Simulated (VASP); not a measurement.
OSZICAR of a VASP run on MoTe$_{2}$ (2H layered):

**OSZICAR**
```
...
DAV:   8    -0.253422831478E+02    0.11864E-02   -0.65539E-03  2236   0.419E-01    0.385E-01
DAV:   9    -0.253419126583E+02    0.37049E-03   -0.21373E-03  2294   0.329E-01    0.244E-01
DAV:  10    -0.253419043047E+02    0.83536E-05   -0.10196E-04  2444   0.593E-02    0.869E-02
DAV:  11    -0.253418930088E+02    0.11296E-04   -0.29688E-05  2249   0.333E-02    0.515E-02
DAV:  12    -0.253418914315E+02    0.15773E-05   -0.50545E-06  2080   0.979E-03    0.397E-02
DAV:  13    -0.253418902452E+02    0.11864E-05   -0.18003E-06  1237   0.693E-03    0.958E-03
DAV:  14    -0.253418899791E+02    0.26603E-06   -0.44680E-07  1216   0.290E-03
   2 F= -.13374486E+01 E0= -.13380202E+01  d E =0.444330E+01
       N       E                     dE             d eps       ncg     rms          rms(c)
DAV:   1    -0.592847167964E+02   -0.33943E+02   -0.54890E+02  2080   0.195E+02    0.388E+01
DAV:   2    -0.488876238096E+02    0.10397E+02   -0.31723E+02  2267   0.106E+02    0.272E+01
DAV:   3    -0.362154072824E+02    0.12672E+02   -0.60253E+01  2185   0.341E+01    0.179E+01
DAV:   4    -0.360062923048E+02    0.20911E+00   -0.38804E+00  2427   0.834E+00    0.139E+01
DAV:   5    -0.358375873879E+02    0.16870E+00   -0.24823E-01  2318   0.252E+00    0.997E+00
DAV:   6    -0.357285808099E+02    0.10901E+00   -0.55915E-01  2403   0.334E+00    0.222E+00
DAV:   7    -0.357339648671E+02   -0.53841E-02   -0.53812E-02  2290   0.122E+00    0.153E+00
DAV:   8    -0.357313500006E+02    0.26149E-02   -0.17084E-02  2238   0.724E-01    0.773E-01
DAV:   9    -0.357314431844E+02   -0.93184E-04   -0.12476E-03  2339   0.171E-01    0.446E-01
DAV:  10    -0.357314353786E+02    0.78058E-05   -0.74996E-05  2412   0.406E-02    0.277E-01
DAV:  11    -0.357314028332E+02    0.32545E-04   -0.91452E-05  2240   0.494E-02    0.153E-01
DAV:  12    -0.357314008706E+02    0.19625E-05   -0.12602E-05  2246   0.140E-02    0.951E-02
DAV:  13    -0.357313995224E+02    0.13482E-05   -0.65444E-07  1188   0.423E-03    0.809E-02
DAV:  14    -0.357313978831E+02    0.16393E-05   -0.58103E-06  1946   0.961E-03    0.189E-02
DAV:  15    -0.357313978857E+02   -0.25757E-08   -0.48550E-07  1090   0.301E-03
   3 F= -.60694313E+01 E0= -.60692700E+01  d E =-.288679E+00
       N       E                     dE             d eps       ncg     rms          rms(c)
DAV:   1    -0.356300026904E+02    0.10140E+00   -0.16525E-01  2040   0.327E+00    0.107E+00
DAV:   2    -0.356254375113E+02    0.45652E-02   -0.54723E-02  2149   0.141E+00    0.374E-01
DAV:   3    -0.356236468980E+02    0.17906E-02   -0.17067E-02  2149   0.554E-01    0.314E-01
DAV:   4    -0.356233973039E+02    0.24959E-03   -0.10191E-03  2092   0.191E-01    0.675E-02
DAV:   5    -0.356233253006E+02    0.72003E-04   -0.55673E-04  2192   0.133E-01    0.810E-02
DAV:   6    -0.356233236337E+02    0.16670E-05   -0.14079E-04  2388   0.525E-02    0.267E-02
DAV:   7    -0.356233194662E+02    0.41674E-05   -0.16337E-05  2267   0.255E-02    0.130E-02
DAV:   8    -0.356233194510E+02    0.15186E-07   -0.41945E-07  1139   0.410E-03
   4 F= -.60714712E+01 E0= -.60712752E+01  d E =-.290719E+00
       N       E                     dE             d eps       ncg     rms          rms(c)
DAV:   1    -0.355916570188E+02    0.31662E-01   -0.14138E-02  2040   0.958E-01    0.317E-01
DAV:   2    -0.355912634937E+02    0.39353E-03   -0.47528E-03  2142   0.417E-01    0.111E-01
DAV:   3    -0.355911080973E+02    0.15540E-03   -0.15103E-03  2149   0.165E-01    0.931E-02
DAV:   4    -0.355910860313E+02    0.22066E-04   -0.90860E-05  2121   0.571E-02    0.199E-02
DAV:   5    -0.355910804029E+02    0.56284E-05   -0.48061E-05  2185   0.391E-02    0.236E-02
DAV:   6    -0.355910820281E+02   -0.16252E-05   -0.11919E-05  2146   0.154E-02    0.834E-03
DAV:   7    -0.355910815837E+02    0.44444E-06   -0.13506E-06  1133   0.809E-03
   5 F= -.60715567E+01 E0= -.60713497E+01  d E =-.290805E+00
       N       E                     dE             d eps       ncg     rms          rms(c)
DAV:   1    -0.354016203819E+02    0.18946E+00   -0.66584E+00  2133   0.175E+01    0.277E+00
DAV:   2    -0.352881268344E+02    0.11349E+00   -0.61350E-01  2196   0.502E+00    0.174E+00
DAV:   3    -0.352624260916E+02    0.25701E-01   -0.10395E-01  2476   0.146E+00    0.980E-01
DAV:   4    -0.352562211976E+02    0.62049E-02   -0.19828E-02  2210   0.877E-01    0.941E-01
DAV:   5    -0.352564400634E+02   -0.21887E-03   -0.73056E-03  2506   0.474E-01    0.701E-01
DAV:   6    -0.352549171147E+02    0.15229E-02   -0.11576E-02  2253   0.491E-01    0.108E-01
DAV:   7    -0.352548965146E+02    0.20600E-04   -0.59738E-04  2152   0.127E-01    0.205E-01
DAV:   8    -0.352548916998E+02    0.48148E-05   -0.18431E-05  2265   0.219E-02    0.165E-01
DAV:   9    -0.352548743383E+02    0.17362E-04   -0.37846E-05  2269   0.263E-02    0.802E-02
DAV:  10    -0.352548717110E+02    0.26272E-05   -0.62944E-06  1918   0.113E-02    0.281E-02
DAV:  11    -0.352548711295E+02    0.58147E-06   -0.78605E-07  1097   0.412E-03
   6 F= -.61251720E+01 E0= -.61253343E+01  d E =-.536153E-01
       N       E                     dE             d eps       ncg     rms          rms(c)
DAV:   1    -0.353286980237E+02   -0.73826E-01   -0.19949E-01  2126   0.304E+00    0.470E-01
DAV:   2    -0.353254447427E+02    0.32533E-02   -0.20298E-02  2242   0.910E-01    0.333E-01
DAV:   3    -0.353246289913E+02    0.81575E-03   -0.33065E-03  2447   0.260E-01    0.168E-01
DAV:   4    -0.353244383721E+02    0.19062E-03   -0.52972E-04  2131   0.143E-01    0.162E-01
DAV:   5    -0.353244473211E+02   -0.89491E-05   -0.25408E-04  2408   0.881E-02    0.132E-01
DAV:   6    -0.353243993250E+02    0.47996E-04   -0.34826E-04  2252   0.866E-02    0.218E-02
DAV:   7    -0.353243994334E+02   -0.10840E-06   -0.17393E-05  1903   0.217E-02    0.385E-02
DAV:   8    -0.353243994653E+02   -0.31894E-07   -0.79396E-07  1342   0.488E-03
   7 F= -.61276855E+01 E0= -.61278076E+01  d E =-.561288E-01
       N       E                     dE             d eps       ncg     rms          rms(c)
DAV:   1    -0.353309128130E+02   -0.65134E-02   -0.18331E-03  2133   0.291E-01    0.462E-02
DAV:   2    -0.353308824506E+02    0.30362E-04   -0.20316E-04  2265   0.896E-02    0.353E-02
DAV:   3    -0.353308741624E+02    0.82882E-05   -0.33692E-05  2222   0.261E-02    0.160E-02
DAV:   4    -0.353308723773E+02    0.17851E-05   -0.54580E-06  1965   0.150E-02    0.165E-02
DAV:   5    -0.353308723102E+02    0.67153E-07   -0.21636E-06  1532   0.862E-03
   8 F= -.61276887E+01 E0= -.61278082E+01  d E =-.561320E-01
       N       E                     dE             d eps       ncg     rms          rms(c)
DAV:   1    -0.354282860134E+02   -0.97414E-01   -0.31871E-01  2012   0.399E+00    0.107E+00
DAV:   2    -0.354226843329E+02    0.56017E-02   -0.23621E-02  2177   0.101E+00    0.223E-01
DAV:   3    -0.354215682957E+02    0.11160E-02   -0.55618E-03  2422   0.347E-01    0.251E-01
DAV:   4    -0.354213367118E+02    0.23158E-03   -0.99467E-04  2351   0.173E-01    0.638E-02
DAV:   5    -0.354212545950E+02    0.82117E-04   -0.30724E-04  2352   0.108E-01    0.695E-02
DAV:   6    -0.354212376889E+02    0.16906E-04   -0.10042E-04  2337   0.515E-02    0.297E-02
DAV:   7    -0.354212353887E+02    0.23002E-05   -0.11067E-05  2264   0.221E-02    0.212E-02
DAV:   8    -0.354212355105E+02   -0.12182E-06   -0.30437E-07  1125   0.323E-03
   9 F= -.61285838E+01 E0= -.61287401E+01  d E =-.895172E-03
       N       E                     dE             d eps       ncg     rms          rms(c)
DAV:   1    -0.353949536209E+02    0.26282E-01   -0.29248E-02  2019   0.121E+00    0.319E-01
DAV:   2    -0.353944461043E+02    0.50752E-03   -0.20871E-03  2170   0.299E-01    0.738E-02
DAV:   3    -0.353943458935E+02    0.10021E-03   -0.46526E-04  2443   0.101E-01    0.790E-02
DAV:   4    -0.353943261262E+02    0.19767E-04   -0.92861E-05  2344   0.532E-02    0.200E-02
DAV:   5    -0.353943197232E+02    0.64031E-05   -0.25677E-05  2323   0.311E-02    0.209E-02
DAV:   6    -0.353943204835E+02   -0.76034E-06   -0.86293E-06  2058   0.149E-02
  10 F= -.61287909E+01 E0= -.61289396E+01  d E =-.110218E-02
       N       E                     dE             d eps       ncg     rms          rms(c)
DAV:   1    -0.353071377991E+02    0.87182E-01   -0.30567E-01  2069   0.404E+00    0.915E-01
DAV:   2    -0.353015889023E+02    0.55489E-02   -0.77371E-02  2280   0.154E+00    0.562E-01
DAV:   3    -0.352986098074E+02    0.29791E-02   -0.16334E-02  2196   0.573E-01    0.234E-01
DAV:   4    -0.352983382915E+02    0.27152E-03   -0.13860E-03  2351   0.200E-01    0.954E-02
DAV:   5    -0.352982035149E+02    0.13478E-03   -0.59226E-04  2359   0.140E-01    0.946E-02
DAV:   6    -0.352982018983E+02    0.16166E-05   -0.85903E-05  2314   0.450E-02    0.143E-02
DAV:   7    -0.352982015234E+02    0.37490E-06   -0.86929E-06  2094   0.156E-02
  11 F= -.61284690E+01 E0= -.61286175E+01  d E =0.321816E-03
       N       E                     dE             d eps       ncg     rms          rms(c)
DAV:   1    -0.353566586657E+02   -0.58457E-01   -0.10040E-01  2069   0.232E+00    0.523E-01
DAV:   2    -0.353548803473E+02    0.17783E-02   -0.26592E-02  2280   0.899E-01    0.326E-01
DAV:   3    -0.353538279441E+02    0.10524E-02   -0.56963E-03  2196   0.337E-01    0.138E-01
DAV:   4    -0.353537443442E+02    0.83600E-04   -0.48425E-04  2369   0.114E-01    0.563E-02
DAV:   5    -0.353536917473E+02    0.52597E-04   -0.21656E-04  2346   0.841E-02    0.545E-02
DAV:   6    -0.353536868257E+02    0.49216E-05   -0.28321E-05  2352   0.260E-02    0.844E-03
DAV:   7    -0.353536860222E+02    0.80346E-06   -0.28600E-06  1683   0.874E-03
  12 F= -.61291739E+01 E0= -.61293283E+01  d E =-.383029E-03
```

Problem. Which electronic solver shows in the log?

Solution. It is blocked Davidson (ALGO = Normal, or the opening steps of other solvers). The INCAR had ALGO = Normal.

Problem. Can the final energy be trusted as converged?

Solution. The run converged. It stopped with EDIFF = 1E-6, NELM = 100, NSW = 40 and EDIFFG = -0.02 after 12 ionic steps (PBEsol GGA, plane waves, VASP's PBE PAW potentials (set 64)). Energy and stress use the plane-wave basis of the starting cell. No dispersion term was used, which matters less here than at zero pressure, since the external pressure presses the layers together.

The compound is MoTe2 in the 2H layered structure. This run relaxes it under an external pressure of 45 GPa, so F and E0 on the ionic lines include the pV term and are enthalpies, while the DAV lines give the electronic energy alone. Symmetry was kept, so distortions that lower it aren't found.
